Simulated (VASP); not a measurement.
Data:

```
CELL_PARAMETERS angstrom
      4.37831     0.00000     0.00000
      0.00000     4.37831     0.00000
      0.00000     0.00000     4.37831
ATOMIC_POSITIONS crystal
  Cs 0.00000 0.00000 0.00000
  Br 0.50000 0.50000 0.50000
```

Level of theory: PW91 GGA, VASP's PBE PAW potentials (set 64) (plane waves; VASP). Numerical set-up: 520 eV cut-off, 7×7×7 Γ-centred mesh, tetrahedra with Blöchl corrections, potentials Cs_sv Br.

Unless said otherwise, spin-orbit coupling is left out, though it shifts the bands of the heavy elements here.

### Question
Tabulate the total density of states (states/eV per cell) against energy (eV; zero at the valence-band maximum or, without a gap, the Fermi level).

### Answer

```json
[
 {"E (eV)": "-9.96", "DOS (states/eV)": "0.00"},
 {"E (eV)": "-9.24", "DOS (states/eV)": "0.00"},
 {"E (eV)": "-8.52", "DOS (states/eV)": "0.00"},
 {"E (eV)": "-7.80", "DOS (states/eV)": "0.00"},
 {"E (eV)": "-6.96", "DOS (states/eV)": "1.81"},
 {"E (eV)": "-6.24", "DOS (states/eV)": "0.00"},
 {"E (eV)": "-5.52", "DOS (states/eV)": "0.00"},
 {"E (eV)": "-4.80", "DOS (states/eV)": "0.00"},
 {"E (eV)": "-4.08", "DOS (states/eV)": "0.00"},
 {"E (eV)": "-3.24", "DOS (states/eV)": "0.00"},
 {"E (eV)": "-2.52", "DOS (states/eV)": "0.00"},
 {"E (eV)": "-1.80", "DOS (states/eV)": "0.00"},
 {"E (eV)": "-1.08", "DOS (states/eV)": "0.46"},
 {"E (eV)": "-0.36", "DOS (states/eV)": "5.16"},
 {"E (eV)": "0.36", "DOS (states/eV)": "0.00"},
 {"E (eV)": "1.08", "DOS (states/eV)": "0.00"},
 {"E (eV)": "1.92", "DOS (states/eV)": "0.00"},
 {"E (eV)": "2.64", "DOS (states/eV)": "0.00"},
 {"E (eV)": "3.36", "DOS (states/eV)": "0.00"},
 {"E (eV)": "4.08", "DOS (states/eV)": "0.00"},
 {"E (eV)": "4.80", "DOS (states/eV)": "0.08"},
 {"E (eV)": "5.64", "DOS (states/eV)": "1.94"},
 {"E (eV)": "6.36", "DOS (states/eV)": "3.06"},
 {"E (eV)": "7.08", "DOS (states/eV)": "2.01"},
 {"E (eV)": "7.80", "DOS (states/eV)": "3.46"}
]
```
The rows are samples at single energies, too widely spaced to integrate: narrow bands can be caught on a flank or missed. The row at -6.96 eV thus doesn't show the full weight of the narrow, filled Cs 5p band.

Within 2 eV below the valence-band maximum the largest weight inside VASP's projection spheres is Br p.

The compound is CsBr in the CsCl type structure. It was relaxed first, which changed the volume by +6 %.
